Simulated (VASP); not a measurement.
Computed with r2SCAN meta-GGA, VASP's PBE PAW potentials (set 64) (plane waves; VASP).

VASP ran on this input.

KPOINTS:
```
Automatic mesh
0
Gamma
11 11 6
0 0 0
```

INCAR:
```
ALGO=Normal
EDIFF=1E-7
ENCUT=400
ISIF=2
ISMEAR=-5
LASPH=.True.
LCHARG=.False.
LEFG=.True.
LMAXMIX=4
LMIXTAU=.True.
LORBIT=11
LREAL=.False.
LWAVE=.False.
METAGGA=R2SCAN
NEDOS=601
NELM=100
PREC=Accurate
SYSTEM=TiSe2
```

**KPOINTS_OPT**
```
k-points along high-symmetry lines
6
Line-mode
Reciprocal
  0.000000   0.000000   0.000000 ! GAMMA
  0.500000  -0.000000   0.000000 ! M

  0.500000  -0.000000   0.000000 ! M
  0.333333   0.333333   0.000000 ! K

  0.333333   0.333333   0.000000 ! K
  0.000000   0.000000   0.000000 ! GAMMA

  0.000000   0.000000   0.000000 ! GAMMA
  0.000000   0.000000   0.500000 ! A

  0.000000   0.000000   0.500000 ! A
  0.500000  -0.000000   0.500000 ! L

  0.500000  -0.000000   0.500000 ! L
  0.333333   0.333333   0.500000 ! H

  0.333333   0.333333   0.500000 ! H
  0.000000   0.000000   0.500000 ! A

  0.500000  -0.000000   0.500000 ! L
  0.500000  -0.000000   0.000000 ! M

  0.333333   0.333333   0.500000 ! H
  0.333333   0.333333   0.000000 ! K
```

### POSCAR
```
TiSe2
1
    1.7773976469    -3.0785431010    -0.0000000000
    1.7773976469     3.0785431010     0.0000000000
    0.0000000000     0.0000000000     6.2770989011
Ti Se
1 2
Direct
  0.0000000000   0.0000000000   0.0000000000
  0.3333330000   0.6666670000   0.2428556418
  0.6666670000   0.3333330000   0.7571443582
```

POTCAR, in this order: Ti_sv Se (PBE.64 set). Program: vasp_std.

The run wrote:

**OSZICAR**
```
       N       E                     dE             d eps       ncg     rms          rms(c)
DAV:   1     0.152241418565E+03    0.15224E+03   -0.10275E+04  2688   0.124E+03
DAV:   2    -0.361375760190E+02   -0.18838E+03   -0.18686E+03  3088   0.340E+02
DAV:   3    -0.533385236427E+02   -0.17201E+02   -0.17159E+02  4200   0.988E+01
DAV:   4    -0.538147536896E+02   -0.47623E+00   -0.47594E+00  3536   0.165E+01
DAV:   5    -0.538352392476E+02   -0.20486E-01   -0.20484E-01  4136   0.268E+00    0.133E+01
DAV:   6    -0.486438137981E+02    0.51914E+01   -0.42625E+01  3448   0.595E+01    0.907E+00
DAV:   7    -0.462624016922E+02    0.23814E+01   -0.22621E+01  3800   0.302E+01    0.486E+00
DAV:   8    -0.447015031384E+02    0.15609E+01   -0.39704E+00  3424   0.148E+01    0.183E+00
DAV:   9    -0.453514648035E+02   -0.64996E+00   -0.84841E-01  2688   0.719E+00    0.130E+00
DAV:  10    -0.454421559791E+02   -0.90691E-01   -0.26636E-01  2744   0.414E+00    0.286E-01
DAV:  11    -0.454762054735E+02   -0.34049E-01   -0.46022E-02  2720   0.225E+00    0.143E-01
DAV:  12    -0.454805222629E+02   -0.43168E-02   -0.11508E-02  2776   0.116E+00    0.703E-02
DAV:  13    -0.454840331117E+02   -0.35108E-02   -0.25756E-03  2920   0.565E-01    0.161E-02
DAV:  14    -0.454840895410E+02   -0.56429E-04   -0.27680E-04  3680   0.210E-01    0.173E-02
DAV:  15    -0.454841211212E+02   -0.31580E-04   -0.11457E-04  2880   0.132E-01    0.978E-03
DAV:  16    -0.454841767679E+02   -0.55647E-04   -0.60887E-05  2960   0.926E-02    0.177E-03
DAV:  17    -0.454841883661E+02   -0.11598E-04   -0.64018E-06  2968   0.285E-02    0.234E-03
DAV:  18    -0.454841832508E+02    0.51153E-05   -0.13904E-06  3208   0.147E-02    0.658E-04
DAV:  19    -0.454841810413E+02    0.22095E-05   -0.25980E-07  2864   0.431E-03    0.525E-04
DAV:  20    -0.454841802991E+02    0.74223E-06   -0.55774E-08  1688   0.233E-03    0.294E-04
DAV:  21    -0.454841814231E+02   -0.11240E-05   -0.23395E-08  1616   0.134E-03    0.130E-04
DAV:  22    -0.454841819408E+02   -0.51771E-06   -0.99455E-09  1464   0.101E-03    0.595E-05
DAV:  23    -0.454841818408E+02    0.10004E-06   -0.18376E-09  1488   0.409E-04    0.408E-05
DAV:  24    -0.454841818119E+02    0.28953E-07   -0.43100E-10  1408   0.158E-04
   1 F= -.45484182E+02 E0= -.45484182E+02  d E =0.000000E+00
       N       E                     dE             ncg
```

OUTCAR:
```
------------------------ aborting loop because EDIFF is reached ----------------------------------------
  FORCE on cell =-STRESS in cart. coord.  units (eV):
  Direction    XX          YY          ZZ          XY          YZ          ZX
  --------------------------------------------------------------------------------------
  Total        0.1296996      0.1296996     -0.1445753      0.0000000      0.0000000      0.0000000
  in kB        3.0250344      3.0250346     -3.3719879      0.0000000      0.0000000      0.0000000
  external PRESSURE =       0.8926937 kB  Pullay stress =       0.0000000 kB
  volume of cell :       68.69
      direct lattice vectors                 reciprocal lattice vectors
     1.777397647 -3.078543101  0.000000000     0.281310151 -0.162414488  0.000000000
     1.777397647  3.078543101  0.000000000     0.281310151  0.162414488  0.000000000
     0.000000000  0.000000000  6.277098901     0.000000000  0.000000000  0.159309263
 POSITION                                       TOTAL-FORCE (eV/Angst)
 -----------------------------------------------------------------------------------
      0.00000      0.00000      0.00000         0.000000      0.000000      0.000000
      1.77740      1.02618      1.52443         0.000000      0.000000     -0.050077
      1.77740     -1.02618      4.75267        -0.000000     -0.000000      0.050077
 -----------------------------------------------------------------------------------
    total drift:                               -0.000000      0.000000      0.000000
  FREE ENERGIE OF THE ION-ELECTRON SYSTEM (eV)
  ---------------------------------------------------
  free  energy   TOTEN  =       -45.4841818119 eV

  energy  without entropy=      -45.4841818119  energy(sigma->0) =      -45.48418181

 total charge

# of ion       s       p       d       tot
------------------------------------------
    1        2.176   6.167   1.754  10.097
    2        1.468   2.421   0.033   3.922
    3        1.468   2.421   0.033   3.922
--------------------------------------------------
tot          5.113  11.008   1.820  17.941

 Electric field gradients after diagonalization (V/A^2)
 (convention: |V_zz| > |V_xx| > |V_yy|)
----------------------------------------------------------------------
 ion       V_xx      V_yy      V_zz     asymmetry (V_yy - V_xx)/ V_zz
----------------------------------------------------------------------
   1      10.538    10.538   -21.076       0.000
   2      17.557    17.556   -35.113       0.000
   3      17.557    17.556   -35.113       0.000
```
(Selected blocks of OUTCAR.)

For a metal the tetrahedron method with Blöchl corrections gives inexact stress and forces.

The compound is TiSe2 in the 1T layered structure. It was relaxed first, which changed the volume by +5 %.
